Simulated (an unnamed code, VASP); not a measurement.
# Cross-check of Ge2As4W (WGe2As4 monolayer) between VASP and the unnamed code

Wanted: the spread between two codes on one cell, functional and k mesh. The structure shown is the end of the unnamed-code relaxation below.

Calculated with the unnamed code; plane waves, with VASP 6.6.1 beside it; PBEsol with D3(BJ).

## (1) The starting structure

The cell holds 7 atoms: 4 As, 2 Ge and 1 W. Cell: a = 3.584 Å, b = 3.584 Å, c = 49.778 Å, α = 90.0°, β = 90.0°, γ = 120.0°. Vacuum lies along c.

## (2) the unnamed code: relaxation, PBEsol with D3(BJ)

The unnamed code runs on its default PAW (the set named soft_2) files.

This run makes the geometry at which the two programs are then compared.

input.yaml

```yaml
crystal:
  lattice:
    - [3.73, 0.0, 0.0]
    - [-1.865, 3.2302747561, 0.0]
    - [0.0, 0.0, 49.7784718071]
  atoms:
    - { symbol: As, position: [0.0, 0.0, 0.4057979136] }
    - { symbol: Ge, position: [0.3333333333, 0.6666666667, 0.4231346983] }
    - { symbol: As, position: [0.3333333333, 0.6666666667, 0.4697411913] }
    - { symbol: W, position: [0.0, 0.0, 0.5] }
    - { symbol: As, position: [0.3333333333, 0.6666666667, 0.5302588087] }
    - { symbol: Ge, position: [0.3333333333, 0.6666666667, 0.5768653017] }
    - { symbol: As, position: [0.0, 0.0, 0.5942020864] }
  periodic: [true, true, false]
kpoints:
  mp_grid: { grid: [12, 12, 1] }
hamiltonian:
  xc: pbesol
  dispersion: d3bj
scf:
  occupations: { method: fermi_dirac, width: 0.05 }
  convergence: { dr2_threshold: 1.0e-09 }
relax:
  f_tol: 0.004
  max_steps: 90
  cell: {}
output:
  write_potential: true
  write_density: true
  volumetric_format: npy
```

Command:

```console
> dft run input.yaml --threads 4 --pin off --max-ram 12288MiB --backend cpu --events-out ev --progress --plain --runs-dir out
```

Numbers of over 12 decimals in the logs are rounded to 6 here.

What it wrote:

```text
Warning: relax.cell: scf.convergence.dr2_threshold = 1e-9 eV is looser than the 1.8640561457e-10 eV advised for a relaxation that steers and ends on the stress (1e-10 eV for each atom of the cell: 7, times the square of relax.cell.stress_2d_tol = 0.05 N/m over 19.4 Å (the atoms' height at the walk's start and 5 Å past either face), 2.580e-2 GPa, over a crystal's default 0.05). What an SCF threshold leaves in a stress goes as its square root, and in the free energy as the threshold itself, and one threshold admits the most on a small cell: [figures from the program's tests cut] Set scf.convergence.dr2_threshold to 1.8640561457e-10 eV or tighter. [rest of the remark cut]
Engine: dft, x86_64-unknown-linux-gnu
Pseudopotentials: kind: paw
Pseudopotential: As, paw, valence charge 15, recommended cutoff 420 eV (normal), As.paw
Pseudopotential: Ge, paw, valence charge 14, recommended cutoff 420 eV (normal), Ge.paw
Pseudopotential: W, paw, valence charge 14, recommended cutoff 420 eV (normal), W.paw
Functional definition: PBEsol
  exchange = pbesol_x
  correlation = pbesol_c
Crystal: 7 atoms, lattice volume = 599.777 Å³
Basis set: ecut = 420 eV, 11771 PW (Γ), exchange–correlation on 50×50×720 points (8 copies of the dense FFT grid, shifted against one another)
Bands: 62, of which v1, the nominal top of the filled ones, is band 51 counted from 1 (50 counted from 0)
Symmetry: 12 space group operations
Space group: P-6m2 (ITA 187), of the structure as read, at distance tolerance 8.4e-5 Å
k-points: 19 of 144 (time reversal used)
Non-local potential: As, projectors of the file, l = 0: 2, l = 1: 2, l = 2: 3, l = 3: 1
Non-local potential: Ge, projectors of the file, l = 0: 2, l = 1: 2, l = 2: 3, l = 3: 1
Non-local potential: W, projectors of the file, l = 0: 3, l = 1: 2, l = 2: 2, l = 3: 1
PAW form: soft (Blöchl's): semilocal exchange-correlation on the pseudo side does not see the compensation charge
PAW frozen core: As, regenerated for the run's functional, and the local potential with it (the file was generated under x = pbe(κ = 0.804, μ = 0.219515), c = pbe(β = 0.066725))
PAW frozen core: Ge, regenerated for the run's functional, and the local potential with it (the file was generated under x = pbe(κ = 0.804, μ = 0.219515), c = pbe(β = 0.066725))
PAW frozen core: W, regenerated for the run's functional, and the local potential with it (the file was generated under x = pbe(κ = 0.804, μ = 0.219515), c = pbe(β = 0.066725))
PAW one-centre angular grid: As, 590 points (default); XC on 64 Gauss nodes
PAW one-centre angular grid: Ge, 590 points (default); XC on 64 Gauss nodes
PAW one-centre angular grid: W, 590 points (default); XC on 64 Gauss nodes
Initial density: superposition of atomic densities (neutral atoms: chi_scale 0, normalization atom), corrected by the library's trained network
Initial wavefunctions: pseudopotential atomic-orbital guess
Functional: x = pbesol(κ = 0.804, μ = 0.123457), c = pbesol(β = 0.046)
SCF iter   1: F=—  HF=-38016.512291 eV  |F-HF|=—  |Δ(HF+E_count)|=         —  Δρ=3.75e-3  dr2=9.15e-1  ethr=1.77e-3  ⟨swp⟩=11.7  Hψ=6214  notcnv=0  defer=15
preconditioner: auto → LDOS  [insulator: Δε(μ)=0.371 eV  Ē_g=8.797 eV  σ=0.050 eV  W_gap=0.95  n_scr=86 (ndim 8)  ℏωp=8.8 eV  f_vac=0.738  D(μ)=0.05/eV (n_scr^D=2)  ε∞_Penn≈2.0  β→1.0]
SCF iter   2: F=—  HF=-38017.573386 eV  |F-HF|=—  |Δ(HF+E_count)|=    1.06e0  Δρ=1.56e-2  dr2=2.33e1  ethr=8.97e-4  ⟨swp⟩=6.1  Hψ=2878  notcnv=0  defer=62  recentre
SCF iter   3: F=—  HF=-38016.441122 eV  |F-HF|=—  |Δ(HF+E_count)|=    1.13e0  Δρ=1.88e-3  dr2=2.67e-1  ethr=8.97e-4  ⟨swp⟩=5.4  Hψ=2055  notcnv=0  defer=68
SCF iter   4: F=—  HF=-38016.414898 eV  |F-HF|=—  |Δ(HF+E_count)|=   2.62e-2  Δρ=7.99e-4  dr2=2.30e-2  ethr=2.62e-4  ⟨swp⟩=3.9  Hψ=1869  notcnv=0  defer=69
SCF iter   5: F=—  HF=-38016.411981 eV  |F-HF|=—  |Δ(HF+E_count)|=   2.92e-3  Δρ=2.05e-4  dr2=1.73e-3  ethr=2.26e-5  ⟨swp⟩=2.6  Hψ=1593  notcnv=0  defer=69
SCF iter   6: F=—  HF=-38016.411816 eV  |F-HF|=—  |Δ(HF+E_count)|=   1.66e-4  Δρ=1.43e-4  dr2=4.76e-4  ethr=1.70e-6  ⟨swp⟩=3.0  Hψ=1932  notcnv=0  defer=69
SCF iter   7: F=—  HF=-38016.411784 eV  |F-HF|=—  |Δ(HF+E_count)|=   3.21e-5  Δρ=5.26e-5  dr2=1.34e-4  ethr=4.66e-7  ⟨swp⟩=2.8  Hψ=1561  notcnv=0  defer=69
[...]
SCF iter   6: F=-38017.583065 eV  HF=-38017.583065 eV  |F-HF|=1.67e-9  |Δ(HF+E_count)|=   1.96e-9  Δρ=3.62e-7  dr2=6.48e-10  ethr=1.00e-12  ⟨swp⟩=10.5  Hψ=9850  notcnv=0
SCF 6 converged in 6 iterations: F = -38017.583065 eV  dr2 = 6.48e-10
relax step   6: F+E_penalty+E_count = -38017.58306521 eV  Δ(F+E_penalty+E_count) = -4.058e-6 eV  max|allowed force component| = 8.013e-4 eV/Å  Δτ_max = 0.0004 Å  P = -0.001 N/m  Ω = 553.761 Å³  energy of the carried Pulay correction = +2.202e-3 eV  fix = [c, alpha, beta]  reactions: c -0.000 N/m  (6 SCF iters, accepted)
Basis set: ecut = 420 eV, 10613 PW (Γ), exchange–correlation on 48×48×720 points (8 copies of the dense FFT grid, shifted against one another)
Initial wavefunctions: pseudopotential atomic-orbital guess (no wavefunctions were taken with the density)
iter 1 solved again at ethr=7.46e-7 eV; its pass at ethr=3.10e-3 eV (dr2=7.61e-4 eV) is discarded
SCF iter   1: F=—  HF=-38017.581162 eV  |F-HF|=—  |Δ(HF+E_count)|=         —  Δρ=3.82e-5  dr2=1.42e-6  ethr=7.46e-7  ⟨swp⟩=6.4  Hψ=10662  notcnv=0
eigensolver tolerance schedule: the retry pair's looser diagonalisation over-reported the residual by 534.55 of it (diagonalisation noise at 0.15 of the residual, at the tolerance the schedule requests for it); recorded, not acted on — ethr = c·dr2/N_el stays at c = 1.0e-1
preconditioner: auto → Resta (q_TF=auto, 2.058 Å⁻¹)  ε∞=2.1  [insulator: Δε(μ)=0.653 eV  Ē_g=8.819 eV  σ=0.050 eV  W_gap=1.00  n_scr=62 (ndim 8)  ℏωp=9.2 eV  f_vac=0.724  D(μ)=0.01/eV (n_scr^D=0)  ε∞_Penn≈2.1  vacuum switching on, ρ_ref=5.6e-3 e/Å³]
SCF iter   2: F=—  HF=-38017.581141 eV  |F-HF|=—  |Δ(HF+E_count)|=   2.05e-5  Δρ=2.47e-5  dr2=1.08e-6  ethr=1.39e-9  ⟨swp⟩=4.3  Hψ=3428  notcnv=0
SCF iter   3: F=—  HF=-38017.581141 eV  |F-HF|=—  |Δ(HF+E_count)|=   2.58e-7  Δρ=9.85e-6  dr2=1.07e-6  ethr=1.06e-9  ⟨swp⟩=2.6  Hψ=2206  notcnv=0
SCF iter   4: F=—  HF=-38017.581141 eV  |F-HF|=—  |Δ(HF+E_count)|=   7.41e-8  Δρ=6.78e-6  dr2=2.16e-6  ethr=1.05e-9  ⟨swp⟩=3.0  Hψ=1764  notcnv=0
SCF iter   5: F=—  HF=-38017.581141 eV  |F-HF|=—  |Δ(HF+E_count)|=   1.49e-7  Δρ=3.28e-6  dr2=2.81e-7  ethr=1.05e-9  ⟨swp⟩=2.1  Hψ=1409  notcnv=0
SCF iter   6: F=—  HF=-38017.581141 eV  |F-HF|=—  |Δ(HF+E_count)|=   3.37e-8  Δρ=9.80e-7  dr2=2.20e-8  ethr=2.76e-10  ⟨swp⟩=2.2  Hψ=1606  notcnv=0
SCF iter   7: F=-38017.581141 eV  HF=-38017.581141 eV  |F-HF|=2.47e-10  |Δ(HF+E_count)|=   2.55e-9  Δρ=2.36e-7  dr2=2.21e-10  ethr=1.00e-12  ⟨swp⟩=14.2  Hψ=10651  notcnv=0
SCF 7 converged in 7 iterations: F = -38017.581141 eV  dr2 = 2.21e-10
relax step   7: F+E_penalty+E_count = -38017.58114111 eV  Δ(F+E_penalty+E_count) = +1.924e-3 eV  max|allowed force component| = 8.456e-4 eV/Å  Δτ_max = 0.0000 Å  P = -0.009 N/m  Ω = 553.761 Å³  fix = [c, alpha, beta]  reactions: c -0.000 N/m  stress off target by 8.59e-3 N/m on what of the cell is left free  SCF on the basis re-selected at this cell (its energy is not comparable with the rows above)  (7 SCF iters)
basis re-selected at this cell: Δ(F+E_penalty+E_count) = +1.924e-3 eV, ΔP = -0.007 N/m vs the last step (what re-selecting the basis moved, of the pressure what is left beyond the Pulay correction that the steps carried, after the strain that the cell walked since its last selection, with what the two solves' SCF thresholds leave and, on support functions, any second-order correction that the steps lacked; it is no measure of the basis error at this ecutwfc). The dense FFT grid was sized anew with the basis: this SCF ran on 24×24×360 points, the steps before it on 25×25×360, so part of this shift can come from that change (see relax.cell in the input reference). [rest of the remark cut]
SCF converged after 7 iterations
Free energy (F): -38017.581141 eV
Harris-Foulkes:  -38017.581141 eV  (|F-HF|=2.47e-10)
Internal energy: -38017.581036 eV  (E = F + TS)
E sigma→0 (E₀):  -38017.581088 eV
Entropy (-TS):   -0.000105 eV (-0.015 meV/atom)
Fermi energy:    -4.607830 eV
--- Per-component energies (eV) ---
  E_band       = -2957.547666
  E_kinetic    = 1090.607655
  E_local      = -721572.477726  (includes V_loc(G=0)·N_el)
  E_nonlocal   = -1826.032022
  E_hartree    = 359934.910552
  E_xc         = -731.158461
  E_vxc        = -686.733676  (∫ρ·V_xc dr)
  E_paw        = -19568.448182  (= ΣΔE_a)
  E_vpaw       = 167.270129  (= ΣTr[D̂ρ^β])
  E_aug_tail   = 0.000579  (compensation charges beyond the density's cutoff)
  E_ewald      = 344651.338054
  E_disp       = -2.244864  (pairwise vdW)
  E_core_change = 5.923379  (= ΣΔE_core)
  E_smearing   = -0.000105  (= −TS)
  E_closure    = 0.000000  (closes the sum)
  Σ components = -38017.581141   (vs F -38017.581141, Δ=0.00e0)
--- Forces (eV/Å), atoms counted from 1 ---
  atom   1  As     0.00000000    -0.00000000    -0.00078771
  atom   2  Ge    -0.00000000    -0.00000000     0.00084558
  atom   3  As    -0.00000000    -0.00000000    -0.00041123
  atom   4  W      0.00000000    -0.00000000    -0.00000000
  atom   5  As    -0.00000000    -0.00000000     0.00041123
  atom   6  Ge    -0.00000000    -0.00000000    -0.00084558
  atom   7  As     0.00000000    -0.00000000     0.00078771
  max |Σ_I F_I| component: 1.49e-16 eV/Å
--- 2D stress c σ (N/m, compression-positive) ---
       -0.008591       0.000000       0.000000
        0.000000      -0.008591      -0.000000
        0.000000      -0.000000      -0.000000
  P = ½ c Tr σ = -0.0086 N/m
--- Band table (eV; the first three rows and the last of 19) ---
  k-point 0: bands = [... 47 lower, -4.9653, -4.9653, -4.9283, -4.9283, -2.4391, -2.4380, -1.8493, -1.8493, ... 7 higher]
  k-point 1: bands = [... 47 lower, -5.6406, -5.1856, -5.1411, -5.0523, -2.3477, -2.2898, -1.6841, -1.6698, ... 7 higher]
  k-point 2: bands = [... 47 lower, -5.8675, -5.6663, -5.6110, -5.2250, -2.8741, -2.7563, -1.9759, -1.7774, ... 7 higher]
  k-point 18: bands = [... 47 lower, -7.6077, -6.7019, -5.9899, -4.9343, -4.2753, -4.0482, -3.1009, -2.9191, ... 7 higher]
  the weakly bound empty levels are not read free of the cell's end (no_gap_told)
--- Relaxed structure (6 steps of the walk, 6 accepted, 1 SCFs on fresh bases) ---
  F+E_penalty+E_count = -38017.58114111 eV   max|allowed force component| = 8.456e-4 eV/Å   (the final SCF, on the basis selected at the relaxed cell)
  cell:  # Å, volume = 553.7608 Å³
    - [3.584058, -8.101423197753012e-18, 0]
    - [-1.792029, 3.103885, 0]
    - [0, 0, 49.7784718071]
  atoms:
    - { symbol: As, position: [1.2386517533737067e-17, -5.1357255561990634e-17, 0.398456] }
    - { symbol: Ge, position: [0.333333, 0.666667, 0.422338] }
    - { symbol: As, position: [0.333333, 0.666667, 0.470566] }
    - { symbol: W, position: [1.0573552618555009e-17, -5.1357255561990634e-17, 0.500000] }
    - { symbol: As, position: [0.333333, 0.666667, 0.529434] }
    - { symbol: Ge, position: [0.333333, 0.666667, 0.577662] }
    - { symbol: As, position: [8.760587703372919e-18, -5.1357255561990634e-17, 0.601544] }
```

Elapsed: 2.7 min, on 4 threads of Intel Xeon Platinum 8488C (Sapphire Rapids), shared host; peak memory 1.5 GiB.

(Part 1 of 2 ends here.)

[Lines on the potential files, build, host, timing and source positions are cut from VASP's logs without a mark.]

[Logs are printed without paths, hosts, clocks, repeated set-up lines and the standing remarks that a program may print on its own settings, such as how far it seeks lower states.]

[Hosts, paths, dates, database ids (printed as entryN), source tags and the programs' standing remarks are cut or masked in the printed files.]

[VASP runs that did not converge can be left out without a line of their own.]
